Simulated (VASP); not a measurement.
The cell holds one GaAs (zinc blende) (110) slab, with vacuum along c, ions free to move until forces fall under 0.03 eV/Å, no reconstruction beyond this cell, dipole correction on. Ionisation potential and electron affinity count from the cell's own band edges, surface states included.

Given:

```
CELL_PARAMETERS angstrom
      5.74645     0.00000     0.00000
      0.00000     4.06336     0.00000
      0.00000     0.00000    27.44614
ATOMIC_POSITIONS crystal
  Ga 0.94485 0.00000 0.66886
  Ga 0.52040 0.50000 0.61510
  Ga 0.01580 0.00000 0.53549
  Ga 0.51580 0.50000 0.46451
  Ga 0.02040 0.00000 0.38490
  Ga 0.44485 0.50000 0.33114
  As 0.26893 0.00000 0.61027
  As 0.73606 0.50000 0.69466
  As 0.26395 0.00000 0.46127
  As 0.76395 0.50000 0.53873
  As 0.23606 0.00000 0.30534
  As 0.76893 0.50000 0.38973
```

Method: PBE GGA, VASP's PBE PAW potentials (set 64) (plane waves; VASP). Run with 400 eV cut-off, 4×5×1 Γ-centred mesh, Gaussian smearing of 0.050 eV, potentials Ga_d As.

Slab and bulk use different k-meshes, so the surface energy is good to a few per cent at best.

surface energy: 0.58 J/m²
ionisation potential: 4.88 eV
electron affinity: 4.04 eV
band gap (on the k-mesh): 0.85 eV

The cell is a thin slab with vacuum, built from GaAs (zinc blende): (110) face.
